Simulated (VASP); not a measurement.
These are PBE GGA with D3 dispersion (Becke-Johnson damping), VASP's PBE PAW potentials (set 64) (plane waves; VASP 6.6.1) values and carry that method's errors.

VASP ran on this input.

KPOINTS:
```
k-points along high-symmetry lines
10
Line-mode
Reciprocal
  0.000000   0.000000   0.000000 ! GAMMA
  0.000000   0.500000   0.000000 ! M

  0.000000   0.500000   0.000000 ! M
 -0.333333   0.666667   0.000000 ! K

 -0.333333   0.666667   0.000000 ! K
  0.000000   0.000000   0.000000 ! GAMMA

  0.000000   0.000000   0.000000 ! GAMMA
  0.000000   0.000000   0.500000 ! A

  0.000000   0.000000   0.500000 ! A
  0.000000   0.500000   0.500000 ! L

  0.000000   0.500000   0.500000 ! L
 -0.333333   0.666667   0.500000 ! H

 -0.333333   0.666667   0.500000 ! H
  0.000000   0.000000   0.500000 ! A

  0.000000   0.500000   0.500000 ! L
  0.000000   0.500000   0.000000 ! M

 -0.333333   0.666667   0.500000 ! H
 -0.333333   0.666667   0.000000 ! K
```

**INCAR**
```
# general
SYSTEM = Be
PREC   = Accurate
ENCUT  = 520   # plane-wave cut-off (eV)
LREAL  = .False.   # projection in real space or not
LASPH  = .True.
ICHARG = 11

# electronic loop
EDIFF  = 1E-7
NELM   = 100   # most electronic steps
ALGO   = Normal

# smearing
ISMEAR = 0
SIGMA  = 0.05

# functional
GGA    = PE   # PBE
IVDW   = 12

# output
LWAVE  = .False.
LCHARG = .False.
LORBIT = 11   # lm-projected
```

File POSCAR:
```
Be
1
    1.1096962524    -1.9220501316     0.0000000000
    1.1096962524     1.9220501316     0.0000000000
    0.0000000000     0.0000000000     3.4911735343
Be
2
Direct
  0.3333330000   0.6666670000   0.2500000000
  0.6666670000   0.3333330000   0.7500000000
```

POTCAR, in this order: Be (PBE.64 set). Program: vasp_std. Read from the step before: CHGCAR.

The run wrote:

File OUTCAR:
```
 ion  position               nearest neighbor table
   1  0.333  0.667  0.250-   2 2.17   2 2.17   2 2.17   2 2.17   2 2.17   2 2.17
   2  0.667  0.333  0.750-   1 2.17   1 2.17   1 2.17   1 2.17   1 2.17   1 2.17
  LATTYP: Found a hexagonal cell.
 ALAT       =     2.2193923675
 C/A-ratio  =     1.5730312429
 Subroutine PRICEL returns:
 Original cell was already a primitive cell.
 Subroutine GETGRP returns: Found 24 space group operations
The static configuration has the point symmetry D_3d.
 The point group associated with its full space group is D_6h.
The dynamic configuration has the point symmetry D_3d.
 Subroutine INISYM returns: Found 24 space group operations
   k-points           NKPTS =     90   k-points in BZ     NKDIM =     90   number of bands    NBANDS=      6
   number of dos      NEDOS =    301   number of ions     NIONS =      2
   total plane-waves  NPLWV =   9072
   dimension x,y,z NGX =    18 NGY =   18 NGZ =   28
   dimension x,y,z NGXF=    36 NGYF=   36 NGZF=   56
   ions per type =               2
   PREC   = accura    normal or accurate (medium, high low for compatibility)
   ISTART =      0    job   : 0-new  1-cont  2-samecut
   ICHARG =     11    charge: 1-file 2-atom 10-const
   ISPIN  =      1    spin polarized calculation?
   LNONCOLLINEAR =      F non collinear calculations
   LSORBIT =      F    spin-orbit coupling
...
```

**OSZICAR**
```
       N       E                     dE             d eps       ncg     rms          rms(c)
DAV:   1    -0.171985607471E+01   -0.17199E+01   -0.17809E+03  1086   0.537E+02
DAV:   2    -0.662765959262E+01   -0.49078E+01   -0.47718E+01  1704   0.641E+01
DAV:   3    -0.666290538167E+01   -0.35246E-01   -0.29801E-01  1422   0.441E+00
DAV:   4    -0.666297938661E+01   -0.74005E-04   -0.73985E-04  1536   0.152E-01
DAV:   5    -0.666297950766E+01   -0.12105E-06   -0.12032E-06  1398   0.395E-03
DAV:   6    -0.666297950729E+01    0.37865E-09   -0.65826E-09  1458   0.202E-04
   1 F= -.74186963E+01 E0= -.74173051E+01  d E =-.278234E-02
```

**OUTCAR**
```
 val. band max:        6.5111967662   @ k =  -0.3333   0.6667   0.0000

 cond. band min:       6.6959484731   @ k =  -0.3333   0.6667   0.3889



 k-point     1 :       0.0000    0.0000    0.0000
  band No.  band energies     occupation
      1      -4.1563      2.00000
      2       2.8767      2.00000
      3       8.8655      0.00000
      4      24.2716      0.00000
      5      24.2716      0.00000
      6      27.2461      0.00000

 k-point     2 :       0.0000    0.0556    0.0000
  band No.  band energies     occupation
      1      -4.0657      2.00000
      2       2.9978      2.00000
      3       8.8873      0.00000
      4      23.4956      0.00000
      5      23.6758      0.00000
      6      27.2679      0.00000

 k-point     3 :       0.0000    0.1111    0.0000
  band No.  band energies     occupation
      1      -3.7938      2.00000
      2       3.3609      2.00000
      3       8.9465      0.00000
      4      21.6163      0.00000
      5      22.4945      0.00000
      6      27.2498      0.00000

 k-point     4 :       0.0000    0.1667    0.0000
  band No.  band energies     occupation
      1      -3.3401      2.00000
      2       3.9649      2.00000
      3       9.0167      0.00000
      4      19.3236      0.00000
      5      21.2500      0.00000
      6      26.9835      0.00000

 k-point     5 :       0.0000    0.2222    0.0000
  band No.  band energies     occupation
      1      -2.7045      2.00000
      2       4.8073      2.00000
      3       9.0221      0.00000
      4      17.0890      0.00000
      5      20.1102      0.00000
      6      25.3548      0.00000

 k-point     6 :       0.0000    0.2778    0.0000
  band No.  band energies     occupation
      1      -1.8883      2.00000
      2       5.8837      2.00000
      3       8.7785      0.00000
      4      15.2900      0.00000
      5      19.1387      0.00000
      6      22.8476      0.00000

...
```

The density is held fixed in this step, so its total energy and stress have no physical meaning.

The lines "val. band max" and "cond. band min" give only the highest filled and lowest empty levels among the sampled k-points, not a band gap: the second band crosses the Fermi level between Γ and M, so this is a metal.

The solid is elemental Be in the hcp structure. It was relaxed first, which changed the volume by -8 %.
